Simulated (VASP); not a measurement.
# TaP3 (Pm-3m) in VASP: a series of runs, part 2 of 2

VASP 6.6.1.

### Step 3. Relaxation of cell and atoms, PBE

This run uses another cell than the first one, of 17.72 Å³/atom, 1.189 times its volume.

Input file INCAR:

```
SYSTEM = TaP3
  ALGO = Normal
  EDIFF = 1E-7
  EDIFFG = -0.08
  ENCUT = 500
  GGA = PE
  GGA_COMPAT = .False.
  IBRION = 2
  ISIF = 3
  ISMEAR = 0
  LASPH = .True.
  LCHARG = .False.
  LREAL = .False.
  LWAVE = .False.
  NELM = 120
  NELMIN = 4
  NSW = 36
  PREC = Accurate
  SIGMA = 0.2
```

Input file KPOINTS:

```
k-points
0
Gamma
  5 5 5
  0 0 0
```

Input file POSCAR:

```
TaP3
1.0
    4.1386965100      0.0000000000      0.0000000000
    0.0000000000      4.1386965100      0.0000000000
    0.0000000000      0.0000000000      4.1386965100
Ta P
1 3
Direct
    0.0000000000      0.0000000000      0.0000000000
    0.0000000000      0.5000000000      0.5000000000
    0.5000000000      0.0000000000      0.5000000000
    0.5000000000      0.5000000000      0.0000000000
```

Potentials or basis: VASP PAW PBE potentials, release 64 (Ta_pv, P).

Started as:

```sh
cat potpaw_PBE.64/Ta_pv/POTCAR potpaw_PBE.64/P/POTCAR > POTCAR
mpirun -np 1 vasp_std > vasp.out
```

OUTCAR:

```text
SYSTEM = TaP3
   EDIFF = 1E-7
   EDIFFG = -0.08
   ENCUT = 500
   GGA = PE
   IBRION = 2
   ISIF = 3
   ISMEAR = 0
   LASPH = .True.
   LREAL = .False.
   NELM = 120
   NELMIN = 4
   NSW = 36
   PREC = Accurate

 ion  position               nearest neighbor table
   1  0.000  0.000  0.000-   2 2.93   3 2.93   4 2.93   2 2.93   3 2.93   2 2.93   4 2.93   2 2.93
                             3 2.93   4 2.93   3 2.93   4 2.93
   2  0.000  0.500  0.500-   1 2.93   3 2.93   4 2.93   1 2.93   4 2.93   1 2.93   3 2.93   1 2.93
                             3 2.93   4 2.93   4 2.93   3 2.93
   3  0.500  0.000  0.500-   1 2.93   2 2.93   4 2.93   1 2.93   4 2.93   2 2.93   4 2.93   4 2.93
                             1 2.93   2 2.93   1 2.93   2 2.93
   4  0.500  0.500  0.000-   1 2.93   2 2.93   3 2.93   2 2.93   3 2.93   1 2.93   3 2.93   3 2.93
                             1 2.93   2 2.93   2 2.93   1 2.93

  LATTYP: Found a simple cubic cell.
 ALAT       =     4.1386965100

  Lattice vectors:

 A1 = (   4.1386965100,   0.0000000000,   0.0000000000)
 A2 = (   0.0000000000,   4.1386965100,   0.0000000000)
 A3 = (   0.0000000000,   0.0000000000,   4.1386965100)

Analysis of symmetry for initial positions (statically):
=====================================================================
 Subroutine PRICEL returns:
 Original cell was already a primitive cell.

 Routine SETGRP: Setting up the symmetry group for a
 simple cubic supercell.

 Subroutine GETGRP returns: Found 48 space group operations
 (whereof 48 operations were pure point group operations)
 out of a pool of 48 trial point group operations.

The static configuration has the point symmetry O_h .

Analysis of symmetry for dynamics (positions and initial velocities):
=====================================================================
 Subroutine PRICEL returns:
 Original cell was already a primitive cell.

 Routine SETGRP: Setting up the symmetry group for a
 simple cubic supercell.

 Subroutine GETGRP returns: Found 48 space group operations
 (whereof 48 operations were pure point group operations)
 out of a pool of 48 trial point group operations.

The dynamic configuration has the point symmetry O_h .

[... 113 lines left out ...]
   LHFCALC =     F    Hartree Fock is set to
   AEXX    =    0.0000 exact exchange contribution
   IVDW    =     0    specifies the selected vdW correction
   LEPSILON=     F    determine dielectric tensor
   LRPA    =     F    only Hartree local field effects (RPA)
 conjugate gradient relaxation of ions
 non-spin polarized calculation
 Gauss-broadening in eV      SIGMA  =   0.20
  energy-cutoff  :      500.00
  volume of cell :       70.89
 maximum number of plane-waves:      1815
 NGX is ok and might be reduce to    30
   NGX = 15   NGY = 15   NGZ = 15

--------------------------------------- Ionic step        1  -------------------------------------------

 number of electron      26.0000010 magnetization

 Free energy of the ion-electron system (eV)
  ---------------------------------------------------
  ext. energy  EPLUGINS =         0.00000000
  ---------------------------------------------------
  free energy    TOTEN  =       -25.57610649 eV

  energy without entropy =      -25.49172530  energy(sigma->0) =      -25.53391590

------------------------ aborting loop because EDIFF is reached ----------------------------------------

  FORCE on cell =-STRESS in cart. coord.  units (eV):
  Direction    XX          YY          ZZ          XY          YZ          ZX
  --------------------------------------------------------------------------------------
  -------------------------------------------------------------------------------------
  Total       -6.8031906     -6.8031906     -6.8031906     -0.0000000     -0.0000000     -0.0000000
  in kB     -153.7561432   -153.7561432   -153.7561432     -0.0000000     -0.0000000     -0.0000000
  external PRESSURE =    -153.7561432 kB  Pullay stress =       0.0000000 kB
[... 25 lines left out ...]
--------------------------------------- Ionic step        2  -------------------------------------------

 number of electron      25.9999995 magnetization

 E-fermi :  10.7235     XC(G=0): -12.3426

 val. band max:       10.6489151135   @ k =   0.4000   0.4000   0.2000
 cond. band min:      10.7939801557   @ k =   0.2000   0.2000   0.0000
 fundamental gap:      0.1450650421
 Fermi energy:        10.7235225889

 k-point     1 :       0.0000    0.0000    0.0000
  band No.  band energies     occupation
      1     -24.6250      2.00000
      2     -24.6250      2.00000
      3     -24.6250      2.00000
      4      -5.8709      2.00000
      5       1.6186      2.00000
      6       1.6186      2.00000
[... 226 lines left out ...]
--------------------------------------- Ionic step        3  -------------------------------------------

 number of electron      26.0000009 magnetization

 Free energy of the ion-electron system (eV)
  ---------------------------------------------------
  ext. energy  EPLUGINS =         0.00000000
  ---------------------------------------------------
  free energy    TOTEN  =       -26.18040073 eV

  energy without entropy =      -26.11080594  energy(sigma->0) =      -26.14560333

 E-fermi :   9.4793     XC(G=0): -11.9200

 val. band max:        9.4028795279   @ k =   0.2000   0.2000   0.0000
 cond. band min:       9.5934164016   @ k =   0.4000   0.4000   0.2000
 fundamental gap:      0.1905368737
 Fermi energy:         9.4792819144

 k-point     1 :       0.0000    0.0000    0.0000
  band No.  band energies     occupation
      1     -25.9960      2.00000
      2     -25.9960      2.00000
      3     -25.9960      2.00000
      4      -6.1835      2.00000
      5       0.6528      2.00000
      6       0.6528      2.00000
[... 220 lines left out ...]
  FREE ENERGIE OF THE ION-ELECTRON SYSTEM (eV)
  ---------------------------------------------------
  free  energy   TOTEN  =       -26.1804007273 eV

  energy  without entropy=      -26.1108059353  energy(sigma->0) =      -26.14560333

 reached required accuracy - stopping structural energy minimisation
```

OSZICAR:

```text
N       E                     dE             d eps       ncg     rms          rms(c)
DAV:   1     0.132073025835E+03    0.13207E+03   -0.12375E+04   340   0.134E+03
DAV:   2    -0.208657179603E+02   -0.15294E+03   -0.15113E+03   432   0.296E+02
DAV:   3    -0.275365548727E+02   -0.66708E+01   -0.65511E+01   467   0.520E+01
[... 39 lines left out ...]
DAV:   8    -0.261803999626E+02    0.14159E-04   -0.69168E-05   406   0.415E-02    0.606E-03
DAV:   9    -0.261804002516E+02   -0.28894E-06   -0.27455E-06   413   0.106E-02    0.268E-03
DAV:  10    -0.261804004239E+02   -0.17231E-06   -0.54994E-08   226   0.134E-03    0.159E-03
DAV:  11    -0.261804007092E+02   -0.28529E-06   -0.35188E-08   178   0.106E-03    0.167E-04
DAV:  12    -0.261804007273E+02   -0.18175E-07   -0.13967E-08   176   0.632E-04
   3 F= -.26180401E+02 E0= -.26145603E+02  d E =-.604294E+00
```

CONTCAR:

```text
TaP3
   1.00000000000000
     3.9136232675897484    0.0000000000000000   -0.0000000000000000
    -0.0000000000000000    3.9136232675897484   -0.0000000000000000
     0.0000000000000000   -0.0000000000000000    3.9136232675897484
  Ta              P
     1     3
Direct
     0.0000000000000000    0.0000000000000000    0.0000000000000000
     0.0000000000000000    0.5000000000000000    0.5000000000000000
     0.5000000000000000    0.0000000000000000    0.5000000000000000
     0.5000000000000000    0.5000000000000000    0.0000000000000000

  0.00000000E+00  0.00000000E+00  0.00000000E+00
  0.00000000E+00  0.00000000E+00  0.00000000E+00
  0.00000000E+00  0.00000000E+00  0.00000000E+00
  0.00000000E+00  0.00000000E+00  0.00000000E+00
```

Run time: 48 s. Hardware: 1 thread of Intel Xeon 6975P-C, shared host; peak memory 0.18 GiB.

What came out:

```
Free energy                            : -26.1804 eV
Relaxed volume                         : 14.99 Å³/atom
Relaxed cell                           : a = 3.914 Å, b = 3.914 Å, c = 3.914 Å, α = 90.00°, β = 90.00°, γ = 90.00°
Space group after relaxing (to 0.05 Å) : Pm-3m (No. 221)
Energy gained by relaxing              : 151.1 meV/atom
Ionic steps                            : 3
Pressure after relaxing                : -0.1 GPa
Band gap on the k mesh                 : zero (band 13 reaches 10.13 eV, above the bottom of band 14 at 8.89 eV)
```

The path:
| step | energy change (eV) | largest force (eV/Å) | pressure (GPa) | volume (Å³) |
| --- | --- | --- | --- | --- |
| 1 | 0.0000 | 0.0000 | -15.38 | 70.89 |
| 2 | -0.4098 | 0.0000 | 13.20 | 54.83 |
| 3 | -0.6043 | 0.0000 | -0.06 | 59.94 |

Final structure:
```
CELL_PARAMETERS angstrom
3.91362 0.00000 0.00000
0.00000 3.91362 0.00000
0.00000 0.00000 3.91362
ATOMIC_POSITIONS crystal
Ta 0.00000 0.00000 0.00000
P 0.00000 0.50000 0.50000
P 0.50000 0.00000 0.50000
P 0.50000 0.50000 0.00000
```

Levels at points of the mesh, in eV from the Fermi level:
| k point | band 10 | band 11 | band 12 | band 13 | band 14 | band 15 | band 16 | band 17 |
| --- | --- | --- | --- | --- | --- | --- | --- | --- |
| (0.00, 0.00, 0.00) | -0.97 | -0.97 | -0.97 | -0.60 | -0.09 | -0.09 | -0.09 | 0.18 |

Caveat: the volume moved by over 15 % at a fixed basis, so the end points are rough; spin-orbit coupling is left out, which moves the levels of the heavy elements.
